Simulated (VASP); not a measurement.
VASP runs on Li (bcc) share one base input (PBE GGA, plane waves, VASP's PBE PAW potentials (set 64)) and change the settings named in each case.

INCAR:
```
ALGO = Normal
EDIFF = 1E-6   # SCF stop (eV)
GGA = PE
ISIF = 2   # forces and stress, cell fixed
ENCUT = 520
LREAL = .False.   # projection in real space or not
ISMEAR = 1   # Methfessel-Paxton
LCHARG = .False.
NELM = 100   # most electronic steps
SYSTEM = Li
LASPH = .True.   # aspherical one-centre terms
LWAVE = .False.
PREC = Accurate
SIGMA = 0.1   # width (eV)
```

File KPOINTS:
```
Automatic mesh
0
Gamma
13 13 13
0 0 0
```

File POSCAR:
```
Li
1
   -1.7637670000     1.7712140000     1.7261070000
    1.7637670000    -1.7712140000     1.7261070000
    1.7637670000     1.7712140000    -1.7261070000
Li
1
Direct
  0.0000000000   0.0000000000   0.0000000000
```

POTCAR, in this order: Li_sv (PBE.64 set). Program: vasp_std.

```json
[
 {"change": "base run", "electronic steps": "10"},
 {"change": "AMIX = 0.05, BMIX = 1.0, IMIX = 1", "electronic steps": "55"},
 {"change": "AMIX = 0.6, BMIX = 3.0, IMIX = 1", "electronic steps": "16"},
 {"change": "AMIX = 1.0, BMIX = 0.0001, IMIX = 1", "electronic steps": "8"},
 {"change": "AMIX = 0.6, BMIX = 0.0001, IMIX = 4", "electronic steps": "8"},
 {"change": "AMIX = 1.0, BMIX = 1.0, IMIX = 4", "electronic steps": "9"}
]
```

Left out are runs that ran out of time, are held back, or changed the cell or the kind of run, fixed moments of cells without a moment, rows past the twelfth, gaps on odd meshes, pressures of charged cells and columns that move by less than the noise.

The compound is Li in the bcc structure. The cell was not relaxed at this level, it is distorted from the ideal structure.
